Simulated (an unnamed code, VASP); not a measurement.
## One calculation of B2Pd, two programs

```
B Pd
1.0
     3.03633    0.00000    0.00000
    -1.51817    2.62954    0.00000
     0.00000    0.00000    3.60714
B Pd
2 1
Direct
  0.33333 0.66667 0.50000
  0.66667 0.33333 0.50000
  0.00000 0.00000 0.00000
```

Alike in both runs: functional PBE; k mesh 7 × 7 × 5; occupations fermi-dirac, width 0.1271 eV; non-collinear spin, spin-orbit coupling.

The unnamed code relaxed the structure, and its values are those at the end. VASP's run is a single point on that final structure, the one shown.

|  | VASP | unnamed code |
| --- | --- | --- |
| version | VASP 6.6.1 | unnamed code |
| potentials or method | VASP PAW PBE potentials, release 64 (B, Pd) | PAW plane waves |
| plane-wave cutoff (eV) | 520 | 420 |
| valence electrons in the cell | 16 | 24 |

```csv
,VASP,unnamed code,unnamed code less VASP
pressure (GPa),0.0,0.0,-0.01
net moment per atom (μB),0.00,0.00,0.000
```

The two sets of potentials don't hold the same shells in valence. The unnamed code warned: «seeded_moment_not_kept».
